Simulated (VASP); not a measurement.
# Ni5C2: single point with LDA

Ni5C2, a slab with vacuum:

```
CELL_PARAMETERS angstrom
2.49200 0.00000 0.00000
-1.24600 2.15814 0.00000
0.00000 0.00000 23.18600
ATOMIC_POSITIONS crystal
Ni 0.00000 0.00000 0.28034
Ni 0.33333 0.66667 0.36807
Ni 0.66667 0.33333 0.45579
Ni 0.00000 0.00000 0.54352
Ni 0.33333 0.66667 0.63124
C 0.33333 0.66667 0.71966
C 0.66667 0.33333 0.71966
```

The cell was built by a generator and needn't be a form met in nature.

| Property | Result |
| --- | --- |
| Program | VASP 6.6.1 |
| Task | single point |
| Functional | LDA |
| Potentials or basis | VASP PAW LDA potentials, release 64 (Ni, C) |
| Cutoff | 520 eV |
| k mesh | 12 × 12 × 1 |
| Occupations | fermi-dirac, width 0.05 eV |
| Spin | collinear spin, ferromagnetic start |
| Starting moments | [1.0, 1.0, 1.0, 1.0, 1.0, 0.0, 0.0] μB |
| Further INCAR settings | ALGO = Normal; EDIFF = 1e-07; NBANDS = 42 |

```yaml
Largest_force: 0.743 eV/Å
Band_gap_on_the_k_mesh: none (metal or under the smearing width)
Net_moment: 2.70 μB per cell
Site_moments: Ni +0.59, +0.61, +0.56, +0.51, +0.43; C -0.01, +0.03 μB
Valence_electrons_inside_the_program's_atomic_spheres: Ni 9.18, 9.30, 9.31, 9.38; C 2.64, 2.60
```

Forces in eV/Å, atoms in the order of the input:
```
Ni   0.000  0.000  0.743
Ni   0.000  0.000 -0.118
Ni   0.000  0.000  0.022
Ni   0.000  0.000 -0.041
Ni   0.000  0.000 -0.353
C    0.000  0.000 -0.043
C    0.000  0.000 -0.209
```

Levels at points of the mesh, in eV from the Fermi level:
Spin up:
```csv
k point,band 28,band 29,band 30,band 31,band 32,band 33
"(0.00, 0.00, 0.00)",-0.95,-0.95,-0.66,-0.66,-0.51,-0.51
"(0.50, 0.00, 0.00)",-0.31,-0.26,-0.02,1.04,1.94,2.45
```
Spin down:
| k point | band 25 | band 26 | band 27 | band 28 | band 29 | band 30 |
| --- | --- | --- | --- | --- | --- | --- |
| (0.00, 0.00, 0.00) | -0.70 | -0.63 | -0.63 | -0.44 | -0.44 | -0.13 |
| (0.50, 0.00, 0.00) | 0.13 | 0.17 | 0.21 | 0.27 | 0.34 | 0.38 |

Run time: 8 min on 1 thread of Intel(R) Xeon(R) Platinum 8488C (Sapphire Rapids) (shared host), peak memory 0.3 GiB.
